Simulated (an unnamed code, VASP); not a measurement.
## TaTeSe: VASP beside the unnamed code

Contents of INCAR:

```
PREC = Accurate
ENCUT = 520
EDIFF = 1E-6
ISMEAR = 0
SIGMA = 0.1
LREAL = False
LASPH = True
NELM = 80
ALGO = Fast
ISIF = 2
LWAVE = False
LCHARG = True
LDIPOL = True
IDIPOL = 3
DIPOL = 0.5 0.5 0.396
GGA = PE
IVDW = 12
LELF = True
LVHAR = True
LVACPOTAV = True
NBANDS = 32
```

The input KPOINTS:

```
Automatic mesh
0
Gamma
  9 9 1
```

The input POSCAR:

```
TaTeSe
1.0
    3.5491652991      0.0000000000      0.0000000000
   -1.7745826495      3.0736673112      0.0000000000
    0.0000000000      0.0000000000     24.5004428676
Ta Se Te
2 2 2
Direct
    0.0000000000      0.0000000000      0.2612984056
   -0.1666666667      0.6666666667      0.5396697587
    0.3333333333      0.6666666667      0.3265337479
    0.1666666667      1.3333333333      0.6049051010
    0.6666666667      0.3333333333      0.1836701493
    0.5000000000      1.0000000000      0.4620415025
```

Input for the unnamed code:

```yaml
crystal:
  lattice:
    - [3.5491652991, 0.0, 0.0]
    - [-1.7745826495, 3.0736673112, 0.0]
    - [0.0, 0.0, 24.5004428676]
  atoms:
    - { symbol: Ta, position: [0.0, 0.0, 0.2612984056] }
    - { symbol: Se, position: [0.3333333333, 0.6666666667, 0.3265337479] }
    - { symbol: Te, position: [0.6666666667, 0.3333333333, 0.1836701493] }
    - { symbol: Ta, position: [-0.1666666667, 0.6666666667, 0.5396697587] }
    - { symbol: Se, position: [0.1666666667, 1.3333333333, 0.604905101] }
    - { symbol: Te, position: [0.5, 1.0, 0.4620415025] }
basis:
  ecutwfc: 420
kpoints:
  mp_grid: { grid: [9, 9, 1] }
hamiltonian:
  xc: pbe
  dispersion: d3bj
scf:
  occupations: { method: gaussian, width: 0.1 }
output:
  forces: true
  eigenvalues: true
efield:
  axis: 3
  dipole_correction: true
  ramp_width: 0.04
```

Alike in both runs: task single point; functional PBE; dispersion D3(BJ); k mesh 9 × 9 × 1; occupations gaussian, width 0.1 eV; no spin polarisation.

```csv
,VASP,unnamed code
version,VASP 6.6.1,unnamed code
potentials or method,"VASP PAW PBE potentials, release 64 (Ta_pv, Se, Te)","scalar-relativistic, plane waves, PAW"
plane-wave cutoff (eV),520,420
valence electrons in the cell,46,90
```

|  | VASP | unnamed code | unnamed code less VASP |
| --- | --- | --- | --- |
| gap on the k mesh at the Fermi level (eV) | none | none | - |
| rms of the force components (eV/Å) | 0.063 | 0.060 | -0.0031 |
| work function, face that differs most (eV) | 4.27 | 4.27 | -0.006 |

A gap of «none» marks a metal or a gap that the smearing closes. The two sets of potentials don't hold the same shells in valence.

The runs have no spin-orbit coupling, so splittings on Ta, Te are missing.

Time and hardware:

- unnamed code: 30 s of wall time on 1 thread of an Arm Neoverse V1, started by `dft run input.yaml --threads 1 --pin off --max-ram 3072MiB --backend cpu --events-out ev --progress --plain --runs-dir out`.

Each run was timed once on a shared host, so it is rough. A run may also have computed things that aren't shown. The unnamed code was a development build.
